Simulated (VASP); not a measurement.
A convergence study with VASP on InSb (space group no. 216 when undisturbed): a few settings are varied, all else stays as given below, so the limit is that of these other settings. One atom is moved off its site, so that forces are finite.

```xyz
2
Lattice="0.0000 3.2303 3.2303 3.2303 0.0000 3.2303 3.2303 3.2303 0.0000" Properties=species:S:1:pos:R:3 pbc="T T T"
In     0.0289     0.0289     0.0289
Sb     1.6151     1.6151     1.6151
```

Method: LDA (Ceperley-Alder, Perdew-Zunger), VASP's LDA PAW potentials (set 64) (plane waves; VASP). The last row used: 300 eV cut-off, 7×7×7 Γ-centred mesh, Fermi-Dirac smearing of 0.010 eV, potentials In_d Sb.

| setting | E (eV/atom) | pressure (GPa) | irreducible k-points |
|---|---|---|---|
| EDIFF = 1E-01 | -4.0987 | 4.83 | 44 |
| EDIFF = 1E-02 | -4.0982 | -0.55 | 44 |
| EDIFF = 1E-03 | -4.0983 | -0.23 | 44 |
| EDIFF = 1E-04 | -4.0983 | -0.26 | 44 |
| EDIFF = 1E-05 | -4.0983 | -0.21 | 44 |
| EDIFF = 1E-06 | -4.0983 | -0.27 | 44 |
| EDIFF = 1E-07 | -4.0983 | -0.27 | 44 |
| EDIFF = 1E-08 | -4.0983 | -0.26 | 44 |
| EDIFF = 1E-10 | -4.0983 | -0.26 | 44 |

Left out are rungs that failed or repeat a setting and relaxations that didn't move; long series are thinned to 24 rows.

The structure is a typed InSb crystal (space group no. 216). The cell was not relaxed at this level, it is distorted from the ideal structure.
